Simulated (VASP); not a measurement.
Computed with PBE GGA with D3 dispersion (Becke-Johnson damping), VASP's PBE PAW potentials (set 64) (plane waves; VASP 6.6.1).

VASP ran on this input.

**POSCAR**
```
Ge(100) with 4 Br
1
    8.1458700000     0.0000000000     0.0000000000
    0.0000000000     8.1458700000     0.0000000000
    0.0000000000     0.0000000000    28.2402000000
Ge H Br
32 8 4
Direct
  0.0000000000   0.0000000000   0.3012493789
  0.2500000000   0.0000000000   0.3506481635
  0.2500000000   0.2452528374   0.4031739673
  0.0000000000   0.2447481087   0.4537500674
  0.0000000000   0.0000000000   0.5074507140
  0.2500000000   0.0000000000   0.5588309470
  0.2500000000   0.2624692485   0.6051382160
  1.0000000000   0.3436126354   0.6494382013
  0.0000000000   0.5000000000   0.3054374295
  0.2500000000   0.5000000000   0.3544861843
  0.2500000000   0.7547471626   0.4031739673
  0.0000000000   0.7552518913   0.4537500674
  0.0000000000   0.5000000000   0.5006187119
  0.2500000000   0.5000000000   0.5497062355
  0.2500000000   0.7375307515   0.6051382160
  0.0000000000   0.6563873646   0.6494382013
  0.5000000000   0.0000000000   0.3012493789
  0.7500000000   0.0000000000   0.3506481635
  0.7500000000   0.2452528374   0.4031739673
  0.5000000000   0.2447481087   0.4537500674
  0.5000000000   0.0000000000   0.5074507140
  0.7500000000   0.0000000000   0.5588309470
  0.7500000000   0.2624692485   0.6051382160
  0.5000000000   0.3436126354   0.6494382013
  0.5000000000   0.5000000000   0.3054374295
  0.7500000000   0.5000000000   0.3544861843
  0.7500000000   0.7547471626   0.4031739673
  0.5000000000   0.7552518913   0.4537500674
  0.5000000000   0.5000000000   0.5006187119
  0.7500000000   0.5000000000   0.5497062355
  0.7500000000   0.7375307515   0.6051382160
  0.5000000000   0.6563873646   0.6494382013
  0.0000000000   0.1517037523   0.2681315702
  0.0000000000   0.8482962477   0.2681315702
  0.0000000000   0.6491725500   0.2713374791
  0.0000000000   0.3508274500   0.2713374791
  0.5000000000   0.1517037523   0.2681315702
  0.5000000000   0.8482962477   0.2681315702
  0.5000000000   0.6491725500   0.2713374791
  0.5000000000   0.3508274500   0.2713374791
  0.0000000000   0.2483748212   0.7275636165
  0.0000000000   0.7516251788   0.7275636165
  0.5000000000   0.2483748212   0.7275636165
  0.5000000000   0.7516251788   0.7275636165
```

File KPOINTS:
```
Automatic
0
gamma
 4 4 1
0 0 0
```

### INCAR
```
! general
SYSTEM  = Ge(100) with 4 Br
PREC    = Normal
ENCUT   = 450
LREAL   = Auto
LASPH   = .True.
SYMPREC = 1E-4

! electronic loop
EDIFF   = 1E-6
NELM    = 100
NELMIN  = 4
ALGO    = Normal
LMAXMIX = 4

! smearing
ISMEAR  = 0
SIGMA   = 0.05

! functional
GGA     = PE
IVDW    = 12

! output
LWAVE   = .False.
LCHARG  = .False.
LORBIT  = 11
LVHAR   = .True.

! other
LDIPOL  = .True.
IDIPOL  = 3
DIPOL   = 0.5 0.5 0.5
```

POTCAR, in this order: Ge H Br (PBE.64 set). Program: vasp_std. Read from the step before: WAVECAR.

Output

### OUTCAR
```
 ion  position               nearest neighbor table
   1  0.000  0.000  0.301-  33 1.55  34 1.55   2 2.47  18 2.47
   2  0.250  0.000  0.351-   1 2.47  17 2.47  11 2.49   3 2.49
   3  0.250  0.245  0.403-   4 2.49  20 2.49   2 2.49  10 2.49
   4  0.000  0.245  0.454-  13 2.46   3 2.49  19 2.49   5 2.50
   5  0.000  0.000  0.507-   6 2.50  22 2.50  12 2.50   4 2.50
   6  0.250  0.000  0.559-   5 2.50  21 2.50  15 2.51   7 2.51
   7  0.250  0.262  0.605-   8 2.48  24 2.48  14 2.49   6 2.51
   8  0.000  0.344  0.649-  41 2.34  23 2.48   7 2.48  16 2.55
   9  0.000  0.500  0.305-  35 1.55  36 1.55  10 2.46  26 2.46
  10  0.250  0.500  0.354-   9 2.46  25 2.46  11 2.49   3 2.49
  11  0.250  0.755  0.403-  12 2.49  28 2.49   2 2.49  10 2.49
  12  0.000  0.755  0.454-  13 2.46  11 2.49  27 2.49   5 2.50
  13  0.000  0.500  0.501-  14 2.46  30 2.46   4 2.46  12 2.46
  14  0.250  0.500  0.550-  13 2.46  29 2.46  15 2.49   7 2.49
  15  0.250  0.738  0.605-  16 2.48  32 2.48  14 2.49   6 2.51
  16  0.000  0.656  0.649-  42 2.34  31 2.48  15 2.48   8 2.55
  17  0.500  0.000  0.301-  37 1.55  38 1.55   2 2.47  18 2.47
  18  0.750  0.000  0.351-   1 2.47  17 2.47  19 2.49  27 2.49
  19  0.750  0.245  0.403-   4 2.49  20 2.49  18 2.49  26 2.49
  20  0.500  0.245  0.454-  29 2.46  19 2.49   3 2.49  21 2.50
  21  0.500  0.000  0.507-   6 2.50  22 2.50  20 2.50  28 2.50
  22  0.750  0.000  0.559-   5 2.50  21 2.50  23 2.51  31 2.51
  23  0.750  0.262  0.605-   8 2.48  24 2.48  30 2.49  22 2.51
  24  0.500  0.344  0.649-  43 2.34  23 2.48   7 2.48  32 2.55
...
```

OSZICAR:
```
       N       E                     dE             d eps       ncg     rms          rms(c)
DAV:   1    -0.177304974978E+03   -0.17730E+03   -0.18033E-04  2585   0.483E-02    0.158E-02
DAV:   2    -0.177304942484E+03    0.32494E-04   -0.73211E-05  2361   0.377E-02    0.657E-03
DAV:   3    -0.177304939771E+03    0.27123E-05   -0.24113E-05  2656   0.144E-02    0.590E-03
DAV:   4    -0.177304940280E+03   -0.50905E-06   -0.67894E-06  2060   0.735E-03
   1 F= -.18593211E+03 E0= -.18593211E+03  d E =-.739685E-11
```

**OUTCAR**
```
------------------------ aborting loop because EDIFF is reached ----------------------------------------
 Edisp (eV)   -8.62717
  FORCE on cell =-STRESS in cart. coord.  units (eV):
  Direction    XX          YY          ZZ          XY          YZ          ZX
  --------------------------------------------------------------------------------------
  Total      -2.08028     1.83403    -1.12983     0.00000     0.00000     0.00000
  in kB      -1.77865     1.56810    -0.96601     0.00000     0.00000     0.00000
  external pressure =       -0.39 kB  Pullay stress =        0.00 kB
  volume of cell :     1873.88
      direct lattice vectors                 reciprocal lattice vectors
     8.145870000  0.000000000  0.000000000     0.122761596  0.000000000  0.000000000
     0.000000000  8.145870000  0.000000000     0.000000000  0.122761596  0.000000000
     0.000000000  0.000000000 28.240200000     0.000000000  0.000000000  0.035410514
 POSITION                                       TOTAL-FORCE (eV/Angst)
 -----------------------------------------------------------------------------------
      0.00000      0.00000      8.50734         0.000000     -0.000000      0.098193
      2.03647      0.00000      9.90237         0.000000     -0.000000      0.103828
      2.03647      1.99780     11.38571        -0.000000     -0.060088     -0.000765
      0.00000      1.99369     12.81399         0.000000     -0.054302     -0.055105
      0.00000      0.00000     14.33051        -0.000000     -0.000000     -0.073901
      2.03647      0.00000     15.78150         0.000000     -0.000000      0.030477
      2.03647      2.13804     17.08922         0.000000     -0.072119     -0.050040
      0.00000      2.79902     18.34026         0.000000     -0.047195      0.135537
      0.00000      4.07294      8.62561         0.000000     -0.000000     -0.157961
      2.03647      4.07294     10.01076        -0.000000     -0.000000      0.104484
      2.03647      6.14807     11.38571         0.000000      0.060088     -0.000765
      0.00000      6.15218     12.81399         0.000000      0.054302     -0.055105
      0.00000      4.07294     14.13757         0.000000     -0.000000      0.014836
      2.03647      4.07294     15.52381         0.000000     -0.000000     -0.018168
      2.03647      6.00783     17.08922         0.000000      0.072119     -0.050040
      0.00000      5.34685     18.34026        -0.000000      0.047195      0.135537
      4.07294      0.00000      8.50734         0.000000     -0.000000      0.098193
      6.10940      0.00000      9.90237         0.000000     -0.000000      0.103828
      6.10940      1.99780     11.38571         0.000000     -0.060088     -0.000765
      4.07294      1.99369     12.81399        -0.000000     -0.054302     -0.055105
      4.07294      0.00000     14.33051         0.000000     -0.000000     -0.073901
      6.10940      0.00000     15.78150         0.000000     -0.000000      0.030477
      6.10940      2.13804     17.08922         0.000000     -0.072119     -0.050040
      4.07294      2.79902     18.34026         0.000000     -0.047195      0.135537
      4.07294      4.07294      8.62561        -0.000000     -0.000000     -0.157961
      6.10940      4.07294     10.01076         0.000000     -0.000000      0.104484
      6.10940      6.14807     11.38571         0.000000      0.060088     -0.000765
      4.07294      6.15218     12.81399         0.000000      0.054302     -0.055105
      4.07294      4.07294     14.13757         0.000000     -0.000000      0.014836
      6.10940      4.07294     15.52381         0.000000     -0.000000     -0.018168
      6.10940      6.00783     17.08922         0.000000      0.072119     -0.050040
      4.07294      5.34685     18.34026        -0.000000      0.047195      0.135537
      0.00000      1.23576      7.57209         0.000000     -0.000154     -0.032599
      0.00000      6.91011      7.57209         0.000000      0.000154     -0.032599
      0.00000      5.28808      7.66262        -0.000000      0.043636      0.035267
      0.00000      2.85779      7.66262         0.000000     -0.043636      0.035267
      4.07294      1.23576      7.57209        -0.000000     -0.000154     -0.032599
      4.07294      6.91011      7.57209        -0.000000      0.000154     -0.032599
      4.07294      5.28808      7.66262        -0.000000      0.043636      0.035267
      4.07294      2.85779      7.66262         0.000000     -0.043636      0.035267
      0.00000      2.02323     20.54654        -0.000000      0.016406     -0.083189
      0.00000      6.12264     20.54654         0.000000     -0.016406     -0.083189
      4.07294      2.02323     20.54654         0.000000      0.016406     -0.083189
      4.07294      6.12264     20.54654        -0.000000     -0.016406     -0.083189
 -----------------------------------------------------------------------------------
    total drift:                                0.000000      0.000000      0.139606
  FREE ENERGIE OF THE ION-ELECTRON SYSTEM (eV)
  ---------------------------------------------------
  free  energy   TOTEN  =      -185.9321125761 eV

  energy  without entropy=     -185.9321125761  energy(sigma->0) =     -185.93211258

 total charge

# of ion       s       p       d       tot
------------------------------------------
    1        1.103   1.370   0.082   2.554
    2        1.121   1.244   0.054   2.420
    3        1.129   1.220   0.056   2.404
    4        1.131   1.220   0.056   2.407
    5        1.135   1.197   0.054   2.386
    6        1.136   1.184   0.054   2.374
    7        1.139   1.217   0.054   2.410
    8        1.132   1.147   0.081   2.360
    9        1.102   1.375   0.082   2.559
   10        1.122   1.245   0.055   2.422
   11        1.129   1.220   0.056   2.404
   12        1.131   1.220   0.056   2.407
   13        1.130   1.242   0.060   2.432
   14        1.131   1.243   0.058   2.431
   15        1.139   1.217   0.054   2.410
   16        1.132   1.147   0.081   2.360
   17        1.103   1.370   0.082   2.554
   18        1.121   1.244   0.054   2.420
   19        1.129   1.220   0.056   2.404
   20        1.131   1.220   0.056   2.407
   21        1.135   1.197   0.054   2.386
   22        1.136   1.184   0.054   2.374
   23        1.139   1.217   0.054   2.410
   24        1.132   1.147   0.081   2.360
   25        1.102   1.375   0.082   2.559
   26        1.122   1.245   0.055   2.422
   27        1.129   1.220   0.056   2.404
   28        1.131   1.220   0.056   2.407
   29        1.130   1.242   0.060   2.432
   30        1.131   1.243   0.058   2.431
   31        1.139   1.217   0.054   2.410
   32        1.132   1.147   0.081   2.360
   33        0.538   0.014   0.000   0.551
   34        0.538   0.014   0.000   0.551
   35        0.538   0.014   0.000   0.552
   36        0.538   0.014   0.000   0.552
   37        0.538   0.014   0.000   0.551
   38        0.538   0.014   0.000   0.551
   39        0.538   0.014   0.000   0.552
...
```
(Selected blocks of OUTCAR.)

### OUTCAR
```
 val. band max:       -1.4828949726   @ k =   0.0000   0.2500   0.0000

 cond. band min:      -0.6857408118   @ k =   0.0000   0.0000   0.0000


 Fermi energy:        -1.2583688701

 k-point     1 :       0.0000    0.0000    0.0000
  band No.  band energies     occupation
      1     -16.0671      2.00000
      2     -15.9541      2.00000
      3     -15.9208      2.00000
      4     -15.8229      2.00000
      5     -13.3489      2.00000
      6     -12.8517      2.00000
      7     -12.0449      2.00000
      8     -11.7290      2.00000
      9     -11.6531      2.00000
     10     -11.6464      2.00000
     11     -11.6207      2.00000
     12     -11.6150      2.00000
     13     -11.5504      2.00000
     14     -11.1354      2.00000
     15     -10.8896      2.00000
     16     -10.8708      2.00000
     17     -10.5627      2.00000
     18     -10.0678      2.00000
     19      -9.7835      2.00000
     20      -9.7762      2.00000
     21      -9.7574      2.00000
     22      -9.7377      2.00000
     23      -9.7123      2.00000
     24      -9.6451      2.00000
     25      -9.4939      2.00000
     26      -8.7990      2.00000
     27      -8.3234      2.00000
     28      -8.2516      2.00000
     29      -8.1428      2.00000
     30      -8.0414      2.00000
     31      -7.9769      2.00000
     32      -7.7690      2.00000
     33      -7.7437      2.00000
     34      -7.2272      2.00000
     35      -6.7592      2.00000
     36      -6.6321      2.00000
     37      -6.2394      2.00000
     38      -5.5959      2.00000
     39      -5.2957      2.00000
     40      -5.1362      2.00000
     41      -4.7732      2.00000
     42      -4.6655      2.00000
     43      -4.6350      2.00000
     44      -4.5790      2.00000
     45      -4.5168      2.00000
     46      -4.4528      2.00000
     47      -4.4255      2.00000
     48      -4.3559      2.00000
     49      -4.3136      2.00000
     50      -4.2617      2.00000
     51      -4.1077      2.00000
...
```

This is a single-point run, and its electronic loop converged. The atoms aren't fully relaxed: forces of up to 0.16 eV/Å remain.

The cell is a thin slab with vacuum, built from Ge (diamond).
